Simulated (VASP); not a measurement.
Computed with PBEsol GGA, VASP's PBE PAW potentials (set 64) (plane waves; VASP).

Gaps are without spin-orbit coupling.

Task: Order these relaxed crystals by band gap, smallest first: CdS, F-43m (216); BaS2, C2/c (15); CdCl2, R-3m (166); Mg4Te3S, Pmm2 (25).

Result: CdS, F-43m (216) (1.01 eV), BaS2, C2/c (15) (1.46 eV), Mg4Te3S, Pmm2 (25) (1.74 eV), CdCl2, R-3m (166) (3.54 eV)
